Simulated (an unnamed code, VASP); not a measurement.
## SnSe: VASP beside the unnamed code

Aim: how closely do two programs agree when they are given the same cell, functional and k mesh? The cell is generated by rule, not measured, and may not be a known phase. The cell is taken from a series of runs on this material, whose earlier steps may have relaxed or scaled it; both programs get it as it stands.

Calculated with the unnamed code; plane waves, with VASP 6.6.1 beside it; single point at PBEsol.

The structure was built from a prototype and need not be the compound's stable phase.

### 1. The starting structure

The structure is tetragonal, space group I-42m (No. 121). The conventional cell has a = 6.659 Å, b = 6.659 Å, c = 13.319 Å, α = 90.00°, β = 90.00°, γ = 90.00°. Sn has 4 Se at 2.87 to 2.90 Å nearest. Nearest to Se lie 4 Sn at 2.88 Å. Nearest to Se lie 4 Sn at 2.87 to 2.90 Å. Farther neighbours and most contacts between anions are not listed.

As a file:

```cif
data_structure
_symmetry_space_group_name_H-M 'I-42m'
_symmetry_Int_Tables_number 121
_cell_length_a 6.6593
_cell_length_b 6.6593
_cell_length_c 13.3185
_cell_angle_alpha 90.000
_cell_angle_beta 90.000
_cell_angle_gamma 90.000
_cell_volume 590.62
loop_
_atom_site_label
_atom_site_type_symbol
_atom_site_symmetry_multiplicity
_atom_site_Wyckoff_symbol
_atom_site_fract_x
_atom_site_fract_y
_atom_site_fract_z
_atom_site_occupancy
Sn1 Sn 8 i 0.75111 0.75111 0.37500 1
Se1 Se 4 c 0.50000 0.00000 0.50000 1
Se2 Se 4 e 0.00000 0.00000 0.75300 1
```

### 2. VASP: single point, PBEsol

A single point gives forces, pressure and levels at one fixed geometry, so differences don't come from the geometry; what else differs is listed under the comparison.

Lines of VASP's logs that name or quote its potential files are left out.

Input file INCAR:

```
SYSTEM = SnSe
PREC = Accurate
ENCUT = 500
EDIFF = 1E-06
NELM = 120
ISMEAR = 1
SIGMA = 0.15
LREAL = .FALSE.
ALGO = Normal
GGA = PS
NBANDS = 49
LORBIT = 11
LWAVE = .FALSE.
LCHARG = .FALSE.
ISIF = 2
LASPH = .TRUE.
GGA_COMPAT = .FALSE.
KPAR = 2
```

Input file POSCAR:

```
SnSe
1.0
    0.0000000000      0.0000000000     -6.6592634289
    6.6592634289      0.0000000000      0.0000000000
    3.3296317145     -6.6592634289     -3.3296317145
Sn Se
4 4
Direct
    0.5011125582      0.4988874418      0.0000000000
    0.9988874418      0.0011125582      0.0000000000
    0.2511125582      0.7511125582      0.5000000000
    0.7488874418      0.2488874418      0.5000000000
    0.6250000000      0.6250000000      0.2500000000
    0.1250000000      0.1250000000      0.2500000000
    0.3719966648      0.8719966648      0.7560066703
    0.8780033352      0.3780033351      0.7439933297
```

Input file KPOINTS:

```
Automatic mesh
0
Gamma
6 6 6
0 0 0
```

PAW data sets: Sn_d and Se (PBE family, release 64).

The run is started by

```sh
$ mpirun -np 2 vasp_std
```

Numbers of over 12 decimals in the logs are rounded to 6 here.

Log:

```text
[banner, memory and clock lines left out]
running    2 mpi-ranks, on    1 nodes
 distrk:  each k-point on    1 cores,    2 groups
 distr:  one band on    1 cores,    1 groups

 POSCAR found type information on POSCAR SnSe
 POSCAR found :  2 types and       8 ions
|                                                                             |
|               ----> ADVICE to this user running VASP <----                  |
|                                                                             |
|     You enforced a specific xc type in the INCAR file but a different       |
|     [... a line on the potential file left out ...]
|     I HOPE YOU KNOW WHAT YOU ARE DOING!                                     |
|                                                                             |

 LDA part: xc-table for (Slater+PW92), standard interpolation
 POSCAR, INCAR and KPOINTS ok, starting setup
 FFT: planning ... GRIDC
 FFT: planning ... GRID_SOFT
 FFT: planning ... GRID
 WAVECAR not read
 entering main loop
       N       E                     dE             d eps       ncg     rms          rms(c)
DAV:   1     0.802704257871E+03    0.80270E+03   -0.35275E+04  3021   0.180E+03
DAV:   2     0.103024400885E+03   -0.69968E+03   -0.68045E+03  2972   0.504E+02
DAV:   3    -0.244988816692E+02   -0.12752E+03   -0.12134E+03  3529   0.190E+02
DAV:   4    -0.341022405624E+02   -0.96034E+01   -0.93916E+01  3416   0.511E+01
DAV:   5    -0.344527946005E+02   -0.35055E+00   -0.34948E+00  4107   0.984E+00    0.683E+00
DAV:   6    -0.332886891943E+02    0.11641E+01   -0.25092E+00  3892   0.640E+00    0.429E+00
DAV:   7    -0.332791667666E+02    0.95224E-02   -0.57410E-01  3742   0.205E+00    0.196E+00
DAV:   8    -0.332777844432E+02    0.13823E-02   -0.67501E-02  4024   0.153E+00    0.342E-01
DAV:   9    -0.332758574660E+02    0.19270E-02   -0.20316E-02  3840   0.662E-01    0.119E-01
DAV:  10    -0.332767095973E+02   -0.85213E-03   -0.21570E-03  3416   0.192E-01    0.524E-02
DAV:  11    -0.332769920717E+02   -0.28247E-03   -0.51971E-04  3368   0.823E-02    0.146E-02
DAV:  12    -0.332770263864E+02   -0.34315E-04   -0.14875E-04  3904   0.426E-02    0.120E-02
DAV:  13    -0.332770227643E+02    0.36220E-05   -0.48365E-05  4008   0.356E-02    0.427E-03
DAV:  14    -0.332770232168E+02   -0.45248E-06   -0.59706E-06  2752   0.125E-02
   1 F= -.33277023E+02 E0= -.33277660E+02  d E =0.190912E-02
```

OUTCAR, selected parts (step 2):

```text
ion  position               nearest neighbor table
   1  0.501  0.499  0.000-   7 2.87   6 2.88   5 2.88   8 2.90
   2  0.999  0.001  0.000-   7 2.87   5 2.88   6 2.88   8 2.90
   3  0.251  0.751  0.500-   8 2.87   6 2.88   5 2.88   7 2.90
   4  0.749  0.249  0.500-   8 2.87   6 2.88   5 2.88   7 2.90
   5  0.625  0.625  0.250-   2 2.88   4 2.88   3 2.88   1 2.88
   6  0.125  0.125  0.250-   1 2.88   4 2.88   3 2.88   2 2.88
   7  0.372  0.872  0.756-   1 2.87   2 2.87   3 2.90   4 2.90
   8  0.878  0.378  0.744-   3 2.87   4 2.87   2 2.90   1 2.90

  LATTYP: Found a body centered tetragonal cell.
 ALAT       =     6.6592634289
 C/A-ratio  =     2.0000000000

 Subroutine GETGRP returns: Found  8 space group operations
 (whereof  2 operations were pure point group operations)

The static configuration has the point symmetry C_1h.
 The point group associated with its full space group is D_2d.

 Found     30 irreducible k-points:

   k-points           NKPTS =     30   k-points in BZ     NKDIM =     30   number of bands    NBANDS=     49

   dimension x,y,z NGX =    50 NGY =   50 NGZ =   60
   dimension x,y,z NGXF=   100 NGYF=  100 NGZF=  120

   ENCUT  =  500.0 eV  36.75 Ry    6.06 a.u.  12.14 12.14 14.87*2*pi/ulx,y,z

   NELECT =      80.0000    total number of electrons

 k-points in reciprocal lattice and weights: Automatic mesh
   0.00000000  0.00000000  0.00000000       0.005
   0.16666667  0.00000000  0.00000000       0.037
   0.33333333  0.00000000  0.00000000       0.037
   0.50000000  0.00000000  0.00000000       0.019
   0.16666667  0.16666667  0.00000000       0.037
   0.33333333  0.16666667  0.00000000       0.074
   0.50000000  0.16666667  0.00000000       0.074
  -0.33333333  0.16666667 -0.00000000       0.074
  -0.16666667  0.16666667  0.00000000       0.019
[...]
-0.16666667 -0.16666667  0.33333333       0.019
   0.00000000  0.00000000  0.50000000       0.005

 average (electrostatic) potential at core
       1-103.9784       2-103.9784       3-103.9784       4-103.9784       5 -55.1051
       6 -55.1051       7 -55.1041       8 -55.1041

 E-fermi :   3.1046

 k-point     1 :       0.0000    0.0000    0.0000
  band No.  band energies     occupation
    ...
     35       0.7385      2.00000
     36       0.7385      2.00000
     37       0.7386      2.00000
     38       2.4620      2.00000
     39       2.9987      1.92405
     40       3.2016      0.12046
     41       3.2016      0.12046
     42       4.5551     -0.00000
     43       4.5590     -0.00000
     44       4.5590     -0.00000
    ...

 k-point     2 :       0.1667    0.0000    0.0000
  band No.  band energies     occupation
    ...
     36       0.6516      2.00000
     37       0.9854      2.00000
     38       2.6336      2.00008
     39       2.8811      2.05617
     40       2.9690      2.02414
     41       3.2729     -0.06720
     42       4.3755     -0.00000
     43       4.4573     -0.00000
     44       4.6631     -0.00000
     45       4.7181     -0.00000
    ...

 k-point     3 :       0.3333    0.0000    0.0000
  band No.  band energies     occupation
    ...
     36       0.4344      2.00000
     37       1.4967      2.00000
     38       2.5179      2.00000
     39       2.5322      2.00000
     40       2.8885      2.06041
     41       4.0060     -0.00000
     42       4.1209     -0.00000
     43       4.1783     -0.00000
     44       4.8615     -0.00000
     45       5.1560     -0.00000
    ...

  Total       -0.0600740     -0.0220390     -0.0600740      0.0000000     -0.0000000      0.0000000
  in kB       -0.3259255     -0.1195704     -0.3259255      0.0000000     -0.0000000      0.0000000
  external PRESSURE =      -0.2571405 kB  Pullay stress =       0.0000000 kB

  energy-cutoff  :      500.00
  volume of cell :      295.31
      direct lattice vectors                 reciprocal lattice vectors
     0.000000000  0.000000000 -6.659263429     0.000000000  0.075083379 -0.150166758
     6.659263429  0.000000000  0.000000000     0.150166758  0.075083379  0.000000000
     3.329631715 -6.659263429 -3.329631715     0.000000000 -0.150166758  0.000000000

 POSITION                                       TOTAL-FORCE (eV/Angst)
 -----------------------------------------------------------------------------------
      3.32222      0.00000     -3.33704        -0.009401     -0.001068     -0.009401
      0.00741      0.00000     -6.65185         0.009401     -0.001068      0.009401
      6.66667     -3.32963     -3.33704         0.009401      0.001068     -0.009401
      3.32222     -3.32963     -6.65185        -0.009401      0.001068      0.009401
      4.99445     -1.66482     -4.99445         0.000000      0.000000     -0.000000
      1.66482     -1.66482     -1.66482         0.000000      0.000000      0.000000
      8.32408     -5.03445     -4.99445         0.000000     -0.026659     -0.000000
      4.99445     -4.95445     -8.32408        -0.000000      0.026659      0.000000
 -----------------------------------------------------------------------------------
    total drift:                                0.000005      0.000000     -0.000004

  FREE ENERGIE OF THE ION-ELECTRON SYSTEM (eV)
  ---------------------------------------------------
  free  energy   TOTEN  =       -33.2770232168 eV

  energy  without entropy=      -33.2789323366  energy(sigma->0) =      -33.27765959

 total charge
# of ion       s       p       d       tot
------------------------------------------
    1        1.398   0.694   9.974  12.066
    2        1.398   0.694   9.974  12.066
    3        1.398   0.694   9.974  12.066
    4        1.398   0.694   9.974  12.066
    5        1.491   2.282   0.019   3.791
    6        1.491   2.282   0.019   3.791
    7        1.491   2.282   0.019   3.791
    8        1.491   2.282   0.019   3.791
--------------------------------------------------
tot         11.556  11.902  39.973  63.431

[... 3 further parts left out ...]
```

The PAW data sets were made with PBE, which is usual practice but a small mismatch for other functionals.

### 3. The unnamed code: single point, PBEsol

The unnamed code runs on its default PAW (the set named soft_2) files.

The same cell, functional, mesh and smearing now go to the unnamed code, which takes its cutoff from its data sets.

Input file input.yaml:

```yaml
crystal:
  lattice:
    - [0.0, 0.0, -6.6592634289]
    - [6.6592634289, 0.0, 0.0]
    - [3.3296317145, -6.6592634289, -3.3296317145]
  atoms:
    - { symbol: Sn, position: [0.5011125582, 0.4988874418, 0.0] }
    - { symbol: Sn, position: [-0.0011125582, 0.0011125582, 0.0] }
    - { symbol: Sn, position: [0.2511125582, 0.7511125582, 0.5] }
    - { symbol: Sn, position: [0.7488874418, 0.2488874418, 0.5] }
    - { symbol: Se, position: [0.625, 0.625, 0.25] }
    - { symbol: Se, position: [0.125, 0.125, 0.25] }
    - { symbol: Se, position: [0.3719966648, 0.8719966648, 0.7560066703] }
    - { symbol: Se, position: [0.8780033352, 0.3780033352, 0.7439933297] }
kpoints:
  mp_grid: { grid: [6, 6, 6] }
hamiltonian:
  xc: pbesol
scf:
  occupations: { method: methfessel_paxton, width: 0.15 }
output:
  forces: true
  stress: true
  eigenvalues: true
```

The run is started by

```sh
$ dft run input.yaml --threads 4 --pin off --max-ram 7168MiB --backend cpu --events-out ev --progress --plain --runs-dir out
```

Log:

```text
Engine: dft, aarch64-unknown-linux-gnu
Pseudopotentials: kind: paw
Pseudopotential: Sn, paw, valence charge 14, recommended cutoff 420 eV (normal), Sn.paw
Pseudopotential: Se, paw, valence charge 16, recommended cutoff 420 eV (normal), Se.paw
Functional definition: PBEsol
  exchange = pbesol_x
  correlation = pbesol_c
Crystal: 8 atoms, lattice volume = 295.310 Å³
Basis set: ecut = 420 eV, 5783 PW (Γ), exchange–correlation on 90×90×120 points (8 copies of the dense FFT grid, shifted against one another)
Bands: 72, of which v1, the nominal top of the filled ones, is band 60 counted from 1 (59 counted from 0)
Symmetry: 8 space group operations
Space group: I-42m (ITA 121), of the structure as read, at distance tolerance 6.7e-5 Å
k-points: 30 of 216 (time reversal used)
Non-local potential: Sn, projectors of the file, l = 0: 2, l = 1: 2, l = 2: 2, l = 3: 2
Non-local potential: Se, projectors of the file, l = 0: 2, l = 1: 2, l = 2: 3, l = 3: 1
PAW form: soft (Blöchl's): semilocal exchange-correlation on the pseudo side does not see the compensation charge
PAW frozen core: Sn, regenerated for the run's functional, and the local potential with it (the file was generated under x = pbe(κ = 0.804, μ = 0.219515), c = pbe(β = 0.066725))
PAW frozen core: Se, regenerated for the run's functional, and the local potential with it (the file was generated under x = pbe(κ = 0.804, μ = 0.219515), c = pbe(β = 0.066725))
PAW one-centre angular grid: Sn, 590 points (default); XC on 64 Gauss nodes
PAW one-centre angular grid: Se, 590 points (default); XC on 64 Gauss nodes
Initial density: superposition of atomic densities (neutral atoms: chi_scale 0, normalization atom), corrected by the library's trained network
Initial wavefunctions: pseudopotential atomic-orbital guess
Functional: x = pbesol(κ = 0.804, μ = 0.123457), c = pbesol(β = 0.046)
SCF iter   1: F=—  HF=-45496.785687 eV  |F-HF|=—  |Δ(HF+E_count)|=         —  Δρ=1.41e-3  dr2=3.99e-3  ethr=1.77e-3  ⟨swp⟩=6.0  Hψ=7795  notcnv=0
preconditioner: auto → LDOS  [metal: Δε(μ)=0.069 eV  Ē_g=7.960 eV  σ=0.150 eV  W_gap=0.37  n_scr=68 (ndim 8)  ℏωp=13.7 eV  f_vac=0.183  D(μ)=1.48/eV (n_scr^D=2)  β→1.0]
SCF iter   2: F=—  HF=-45496.783198 eV  |F-HF|=—  |Δ(HF+E_count)|=   2.49e-3  S|Δr|=    0.00e0  Δρ=5.21e-4  dr2=7.36e-4  ethr=3.32e-6  ⟨swp⟩=2.0  Hψ=4307  notcnv=0
SCF iter   3: F=—  HF=-45496.782452 eV  |F-HF|=—  |Δ(HF+E_count)|=   7.47e-4  S|Δr|=    0.00e0  Δρ=1.76e-4  dr2=7.65e-5  ethr=6.14e-7  ⟨swp⟩=2.0  Hψ=3807  notcnv=0
SCF iter   4: F=—  HF=-45496.782441 eV  |F-HF|=—  |Δ(HF+E_count)|=   1.01e-5  S|Δr|=    0.00e0  Δρ=4.30e-5  dr2=1.33e-5  ethr=6.38e-8  ⟨swp⟩=2.0  Hψ=3821  notcnv=0
SCF iter   5: F=—  HF=-45496.782448 eV  |F-HF|=—  |Δ(HF+E_count)|=   6.79e-6  S|Δr|=    0.00e0  Δρ=1.74e-5  dr2=1.05e-6  ethr=1.11e-8  ⟨swp⟩=2.0  Hψ=2660  notcnv=0
SCF iter   6: F=—  HF=-45496.782448 eV  |F-HF|=—  |Δ(HF+E_count)|=   4.09e-9  S|Δr|=    0.00e0  Δρ=4.86e-6  dr2=1.54e-7  ethr=8.75e-10  ⟨swp⟩=2.0  Hψ=3221  notcnv=0
SCF iter   7: F=-45496.782448 eV  HF=-45496.782448 eV  |F-HF|=7.28e-11  |Δ(HF+E_count)|=   1.98e-8  S|Δr|=    0.00e0  Δρ=1.27e-6  dr2=7.45e-9  ethr=8.33e-11  ⟨swp⟩=9.8  Hψ=9041  notcnv=0
SCF 1 converged in 7 iterations: F = -45496.782448 eV  dr2 = 7.45e-9
  greatest PAW one-centre occupation: 1.000 electrons in one spin orbital (limit 2), on the Se atom at site 6 (counted from 0), in its partial waves of l = 2
SCF converged after 7 iterations
Stability not checked: this state was not tested for a lower state beside it, because cold or Methfessel-Paxton smearing, or corrected tetrahedra, fill the levels in a way that the test cannot read (fill_not_monotonic; see scf.lower_state_search)
Free energy (F): -45496.782448 eV
Harris-Foulkes:  -45496.782448 eV  (|F-HF|=7.28e-11)
Internal energy: -45496.784368 eV  (E = F + TS)
E sigma→0 (E₀):  -45496.782928 eV
Entropy (-TS):   0.001920 eV (0.240 meV/atom)
Fermi energy:    5.681620 eV
--- Per-component energies (eV) ---
  E_band       = -2315.206960
  E_kinetic    = 1212.480924
  E_local      = -16381.497647  (includes V_loc(G=0)·N_el)
  E_nonlocal   = -2495.626527
  E_hartree    = 8323.422661
  E_xc         = -1930.577157
  E_vxc        = -778.069663  (∫ρ·V_xc dr)
  E_paw        = -23714.081990  (= ΣΔE_a)
  E_vpaw       = -519.333055  (= ΣTr[D̂ρ^β])
  E_aug_tail   = -0.002313  (compensation charges beyond the density's cutoff)
  E_ewald      = -10516.075480
  E_core_change = 5.173161  (= ΣΔE_core)
  E_smearing   = 0.001920  (= −TS)
  E_closure    = -0.000000  (closes the sum)
  Σ components = -45496.782448   (vs F -45496.782448, Δ=0.00e0)
--- Forces (eV/Å), atoms counted from 1 ---
  atom   1  Sn    -0.00891336    -0.00108903    -0.00891336
  atom   2  Sn     0.00891336    -0.00108903     0.00891336
  atom   3  Sn     0.00891336     0.00108903    -0.00891336
  atom   4  Sn    -0.00891336     0.00108903     0.00891336
  atom   5  Se    -0.00000000     0.00000000    -0.00000000
  atom   6  Se    -0.00000000     0.00000000    -0.00000000
  atom   7  Se     0.00000000    -0.02819344    -0.00000000
  atom   8  Se    -0.00000000     0.02819344     0.00000000
  max |Σ_I F_I| component: 5.20e-17 eV/Å
--- Stress (GPa, compression-positive) ---
       -0.045128      -0.000000       0.000000
       -0.000000      -0.025174       0.000000
        0.000000       0.000000      -0.045128
  P = ⅓ Tr σ = -0.0385 GPa (-0.385 kbar)
--- Band table (eV; the first three rows and the last of 30) ---
  k-point 0: bands = [... 56 lower, 3.3153, 5.0390, 5.5774, 5.7769, 5.7769, 7.1354, 7.1393, 7.1393, ... 8 higher]
  k-point 1: bands = [... 56 lower, 3.5692, 5.0281, 5.5839, 5.5839, 5.6330, 6.5301, 6.5320, 6.9103, ... 8 higher]
  k-point 2: bands = [... 56 lower, 4.1175, 4.9426, 5.2180, 5.2180, 5.7748, 5.8395, 5.8538, 6.4627, ... 8 higher]
  k-point 29: bands = [... 56 lower, 3.8858, 3.8864, 4.4596, 4.4599, 7.7242, 7.7344, 7.8356, 7.8542, ... 8 higher]
```

Run time: 11 s. Hardware: 4 threads of Arm Neoverse V2, shared host.

The run ends at a pressure of -0.04 GPa, with forces up to 0.028 eV/Å.

### 4. Differences

Known differences besides the PAW data sets themselves: the data sets differ in valence electrons: 120 a cell in the unnamed code, 80 in VASP; the data sets hold 120 valence electrons in the unnamed code (default PAW (the set named soft_2) files) and 80 in VASP; the cutoff is 420 eV in the unnamed code and 500 eV in VASP; the unnamed code makes its cores anew for this functional, VASP keeps those of its PBE data sets. Total energies have different zeros and are not compared.

The two programs side by side:

| quantity | unnamed code | VASP | difference |
| --- | --- | --- | --- |
| pressure (GPa) | -0.04 | -0.03 | -0.01 |

[end of part 1 of 2]

[Lines on the potential files, build, host, timing and source positions are cut from VASP's logs without a mark.]

[Logs are printed without paths, hosts, clocks, repeated set-up lines and the standing remarks that a program may print on its own settings, such as how far it seeks lower states.]

[Hosts, paths, dates, database ids (printed as entryN), source tags and the programs' standing remarks are cut or masked in the printed files.]
